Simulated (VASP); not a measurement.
Computed with G0W0 on PBE orbitals, VASP's PBE PAW potentials (set 64) (plane waves; VASP).

Input for VASP

File KPOINTS:
```
Regular mesh
0
gamma
4 4 4
0 0 0
```

### POSCAR
```
SrSe
6.240
  0.0000000000   0.5000000000   0.5000000000
  0.5000000000   0.0000000000   0.5000000000
  0.5000000000   0.5000000000   0.0000000000
Sr Se
1 1
Cart
  0.0000000000   0.0000000000   0.0000000000
  0.5000000000   0.5000000000   0.5000000000
```

### INCAR
```
# general
SYSTEM       =  SrSe
PREC         =  Normal
ENCUT        =  500   # plane-wave cut-off (eV)
LREAL        =  .FALSE.   # projection in real space or not
LASPH        =  .TRUE.   # aspherical one-centre terms
NBANDS       =  160

# electronic loop
ALGO         =  EVGW0

# smearing
ISMEAR       =  0
SIGMA        =  0.01   # width (eV)

# functional
GGA          =  PE

# output
LWAVE        =  .FALSE.
LCHARG       =  .FALSE.

# other
NELMGW       =  1
NOMEGA       =  64
ENCUTGW      =  200
NBANDSGW     =  16
LSPECTRALGW  =  .TRUE.
```

POTCAR, in this order: Sr_sv_GW Se_GW (PBE.64 set). Program: vasp_std. Read from the step before: WAVECAR, WAVEDER.

Output of the run:

File OSZICAR:
```
energies w=
    0.000    0.000    0.880    0.000    1.759    0.000    2.633    0.000
    3.502    0.000    4.363    0.000    5.216    0.000    6.059    0.000
    6.892    0.000    7.713    0.000    8.524    0.000    9.323    0.000
   10.111    0.000   10.889    0.000   11.657    0.000   12.416    0.000
   13.167    0.000   13.911    0.000   14.650    0.000   15.384    0.000
   16.115    0.000   16.845    0.000   17.575    0.000   18.307    0.000
   19.042    0.000   19.783    0.000   20.531    0.000   21.288    0.000
   22.058    0.000   22.842    0.000   23.642    0.000   24.462    0.000
   25.305    0.000   26.174    0.000   27.073    0.000   28.007    0.000
   28.980    0.000   29.998    0.000   31.067    0.000   32.194    0.000
   33.388    0.000   34.657    0.000   36.013    0.000   37.469    0.000
   39.040    0.000   40.746    0.000   42.608    0.000   44.654    0.000
   46.916    0.000   49.436    0.000   52.266    0.000   55.472    0.000
   59.139    0.000   63.379    0.000   68.342    0.000   74.234    0.000
   81.345    0.000   90.096    0.000  101.126    0.000  115.446    0.000
  134.767    0.000  162.221    0.000  204.236    0.000  276.403    0.000
NQ=   1    0.0000    0.0000    0.0000,
 performed        196000 updates of chi_q(r,r)
NQ=   2    0.2500    0.0000    0.0000,
 performed        576000 updates of chi_q(r,r)
NQ=   3    0.5000    0.0000    0.0000,
 performed        864000 updates of chi_q(r,r)
NQ=   4    0.2500    0.2500    0.0000,
 performed       1209000 updates of chi_q(r,r)
NQ=   5    0.5000    0.2500    0.0000,
 performed       1671000 updates of chi_q(r,r)
NQ=   6   -0.2500    0.2500    0.0000,
 performed       2082000 updates of chi_q(r,r)
NQ=   7    0.5000    0.5000    0.0000,
 performed       2350000 updates of chi_q(r,r)
NQ=   8   -0.2500    0.5000    0.2500,
 performed       2700000 updates of chi_q(r,r)
 resolving degeneracies of screened two electron integrals
```

File OUTCAR:
```


 k-point   1 :       0.0000    0.0000    0.0000
  band No.  KS-energies  QP-energies   sigma(KS)   V_xc(KS)     V^pw_x(r,r')   Z            occupation Imag(sigma)

      1     -31.4037     -32.5045     -19.3220     -17.4653     -28.9657       0.5929       2.0000       0.8838
      2     -13.3761     -15.2223     -19.0939     -16.6077     -23.0676       0.7426       2.0000       0.2460
      3     -13.3761     -15.2223     -19.0939     -16.6077     -23.0676       0.7426       2.0000       0.2460
      4     -13.3761     -15.2223     -19.0939     -16.6077     -23.0676       0.7426       2.0000       0.2460
      5      -8.7698      -9.6513     -13.8276     -12.5186     -19.7660       0.6734       2.0000       1.2159
      6       2.5095       1.5387     -13.1615     -11.8910     -14.6475       0.7641       2.0000       0.1071
      7       2.5095       1.5387     -13.1615     -11.8910     -14.6475       0.7641       2.0000       0.1071
      8       2.5095       1.5387     -13.1615     -11.8910     -14.6475       0.7641       2.0000       0.1071
      9       5.4996       5.8557      -7.9007      -8.3480      -4.2836       0.7961       0.0000      -0.1079
     10       6.5210       7.1392      -8.4965      -9.2856      -4.5350       0.7835       0.0000      -0.1288
     11       6.5210       7.1392      -8.4965      -9.2856      -4.5350       0.7835       0.0000      -0.1288
     12       6.5210       7.1392      -8.4965      -9.2856      -4.5350       0.7835       0.0000      -0.1288
     13       7.3549       8.1684      -9.6590     -10.6949      -5.7514       0.7853       0.0000      -0.1208
     14       7.3549       8.1684      -9.6590     -10.6949      -5.7514       0.7853       0.0000      -0.1208
     15      11.3720      11.3050      -6.0955      -6.0107      -1.4587       0.7904       0.0000      -0.4288
     16      16.8329      18.0012     -10.6554     -12.1765      -5.2532       0.7680       0.0000      -0.6920

 k-point   2 :       0.2500    0.0000    0.0000
  band No.  KS-energies  QP-energies   sigma(KS)   V_xc(KS)     V^pw_x(r,r')   Z            occupation Imag(sigma)

      1     -31.3982     -32.5009     -19.3261     -17.4729     -28.9701       0.5950       2.0000       0.8857
      2     -13.5264     -15.2944     -18.7615     -16.3318     -22.9243       0.7276       2.0000       0.3179
      3     -13.3833     -15.2254     -19.0791     -16.5967     -23.0533       0.7421       2.0000       0.2415
      4     -13.3833     -15.2254     -19.0791     -16.5967     -23.0533       0.7421       2.0000       0.2415
      5      -8.4384      -9.3375     -14.2505     -12.9462     -19.9512       0.6893       2.0000       1.1321
      6       0.8656      -0.1703     -11.8857     -10.5084     -13.6430       0.7521       2.0000       0.1436
      7       1.8739       0.9042     -12.7457     -11.4684     -14.3250       0.7592       2.0000       0.1182
      8       1.8739       0.9042     -12.7457     -11.4684     -14.3250       0.7592       2.0000       0.1182
      9       6.3906       6.8125      -7.9536      -8.4886      -4.1524       0.7886       0.0000      -0.1241
     10       7.3834       8.0707      -8.7882      -9.6722      -4.6145       0.7775       0.0000      -0.1456
     11       7.3834       8.0707      -8.7882      -9.6722      -4.6145       0.7775       0.0000      -0.1456
     12       7.9498       8.4445      -9.2215      -9.8637      -5.2053       0.7703       0.0000      -0.1506
     13       8.8967       9.7437     -10.1657     -11.2656      -5.9747       0.7700       0.0000      -0.1492
     14       8.8967       9.7437     -10.1657     -11.2656      -5.9747       0.7700       0.0000      -0.1492
     15      12.6309      13.2451      -8.6389      -9.4403      -3.7033       0.7664       0.0000      -0.3962
     16      14.0105      14.7128      -9.3603     -10.2791      -4.2888       0.7644       0.0000      -0.4519

 k-point   3 :       0.5000    0.0000    0.0000
  band No.  KS-energies  QP-energies   sigma(KS)   V_xc(KS)     V^pw_x(r,r')   Z            occupation Imag(sigma)

      1     -31.3925     -32.5002     -19.3302     -17.4803     -28.9744       0.5988       2.0000       0.8875
      2     -13.6636     -15.3836     -18.4913     -16.1078     -22.8097       0.7216       2.0000       0.3807
      3     -13.3906     -15.2255     -19.0648     -16.5859     -23.0388       0.7402       2.0000       0.2361
      4     -13.3906     -15.2255     -19.0648     -16.5859     -23.0388       0.7402       2.0000       0.2361
      5      -8.0991      -8.9985     -14.6406     -13.3660     -20.1324       0.7056       2.0000       1.0567
      6      -0.1684      -1.2787     -11.4792      -9.9722     -13.6690       0.7367       2.0000       0.1979
      7       1.4090       0.4185     -12.5636     -11.2479     -14.2926       0.7529       2.0000       0.1321
      8       1.4090       0.4185     -12.5636     -11.2479     -14.2926       0.7529       2.0000       0.1321
      9       7.2117       7.4394      -7.4743      -7.7632      -3.7869       0.7880       0.0000      -0.1303
     10       8.5447       9.2914      -9.5044     -10.4896      -4.9602       0.7580       0.0000      -0.1900
     11       8.9238       9.8485      -9.6825     -10.9031      -4.9567       0.7576       0.0000      -0.1965
     12       8.9238       9.8485      -9.6825     -10.9031      -4.9567       0.7576       0.0000      -0.1965
     13      10.8181      11.1732      -8.1178      -8.5762      -3.8563       0.7747       0.0000      -0.2191
     14      10.8181      11.1732      -8.1178      -8.5762      -3.8563       0.7747       0.0000      -0.2191
     15      11.5102      12.6656     -11.5402     -13.1035      -6.5446       0.7390       0.0000      -0.2541
     16      11.5102      12.6656     -11.5402     -13.1035      -6.5446       0.7390       0.0000      -0.2541

 k-point   4 :       0.2500    0.2500    0.0000
  band No.  KS-energies  QP-energies   sigma(KS)   V_xc(KS)     V^pw_x(r,r')   Z            occupation Imag(sigma)

      1     -31.3963     -32.5011     -19.3281     -17.4752     -28.9714       0.5962       2.0000       0.8866
      2     -13.4974     -15.2801     -18.8311     -16.3836     -22.9409       0.7284       2.0000       0.2924
      3     -13.4101     -15.2517     -19.0496     -16.5564     -23.0358       0.7387       2.0000       0.2529
      4     -13.4101     -15.2517     -19.0496     -16.5564     -23.0358       0.7387       2.0000       0.2529
      5      -8.4617      -9.3405     -14.1853     -12.8978     -19.9286       0.6825       2.0000       1.1436
      6       0.7572      -0.2930     -12.0550     -10.6501     -13.9487       0.7476       2.0000       0.1527
      7       2.1073       1.1094     -12.8930     -11.5831     -14.4574       0.7618       2.0000       0.1132
      8       2.1073       1.1094     -12.8930     -11.5831     -14.4574       0.7618       2.0000       0.1132
      9       5.4094       5.8498      -7.9242      -8.4802      -4.2401       0.7920       0.0000      -0.1153
     10       6.8978       7.4213      -8.6193      -9.2836      -4.7606       0.7880       0.0000      -0.1220
     11       7.8254       8.7018      -9.8686     -10.9900      -5.8373       0.7815       0.0000      -0.1276
     12       8.4385       9.2328      -9.3538     -10.3924      -4.9271       0.7649       0.0000      -0.1725
     13       8.4385       9.2328      -9.3538     -10.3924      -4.9271       0.7649       0.0000      -0.1725
     14      10.7622      11.3938      -9.7525     -10.5868      -5.2170       0.7571       0.0000      -0.2466
     15      12.4974      13.2895      -9.9589     -11.0188      -4.9414       0.7473       0.0000      -0.3117
     16      13.6765      14.3123      -8.9401      -9.7662      -4.0438       0.7696       0.0000      -0.4190

 k-point   5 :       0.5000    0.2500    0.0000
  band No.  KS-energies  QP-energies   sigma(KS)   V_xc(KS)     V^pw_x(r,r')   Z            occupation Imag(sigma)

      1     -31.3907     -32.5061     -19.3328     -17.4826     -28.9755       0.6028       2.0000       0.8888
      2     -13.5785     -15.3552     -18.7094     -16.2610     -22.8809       0.7257       2.0000       0.3259
      3     -13.4480     -15.2805     -18.9882     -16.4935     -22.9921       0.7345       2.0000       0.2578
      4     -13.4176     -15.2528     -19.0356     -16.5451     -23.0226       0.7369       2.0000       0.2481
      5      -8.2702      -9.1457     -14.3629     -13.1041     -20.0113       0.6955       2.0000       1.1064
      6       0.4969      -0.5986     -11.8988     -10.4319     -13.8928       0.7468       2.0000       0.1619
      7       1.3132       0.2807     -12.4338     -11.0638     -14.1969       0.7536       2.0000       0.1326
      8       1.6578       0.6509     -12.7309     -11.4016     -14.4189       0.7574       2.0000       0.1247
      9       6.0568       6.5023      -8.2216      -8.7879      -4.4626       0.7868       0.0000      -0.1220
     10       8.5658       9.1536      -8.9673      -9.7314      -4.7298       0.7693       0.0000      -0.1701
     11       9.1987      10.0019      -9.3171     -10.3707      -4.7324       0.7624       0.0000      -0.1899
     12       9.3063      10.3008      -9.9536     -11.2643      -5.2717       0.7587       0.0000      -0.1925
     13       9.3771      10.2869     -10.1129     -11.3030      -5.6826       0.7645       0.0000      -0.1730
     14       9.8623      10.5083      -9.3235     -10.1651      -4.9489       0.7676       0.0000      -0.1809
     15      11.3883      12.2247     -10.0915     -11.2008      -5.3186       0.7540       0.0000      -0.2744
     16      12.7634      13.2192      -8.5784      -9.1694      -3.8383       0.7712       0.0000      -0.3658

 k-point   6 :      -0.2500    0.2500    0.0000
  band No.  KS-energies  QP-energies   sigma(KS)   V_xc(KS)     V^pw_x(r,r')   Z            occupation Imag(sigma)

      1     -31.3925     -32.4989     -19.3308     -17.4802     -28.9742       0.5978       2.0000       0.8878
      2     -13.5773     -15.3304     -18.6626     -16.2491     -22.8776       0.7264       2.0000       0.3358
      3     -13.4532     -15.2868     -18.9902     -16.4878     -22.9934       0.7327       2.0000       0.2631
      4     -13.3909     -15.2242     -19.0653     -16.5851     -23.0402       0.7392       2.0000       0.2363
      5      -8.2389      -9.1290     -14.4472     -13.1742     -20.0475       0.6991       2.0000       1.0923
...
```
(Selected blocks of OUTCAR.)

The mesh is coarse and the basis finite, so the quasiparticle values are not converged.

The compound is SrSe in the rock salt structure. The cell was not relaxed at this level. The k-mesh is coarse (spacing up to 0.44 per Å, 2π included), so the numbers may not be converged in it.
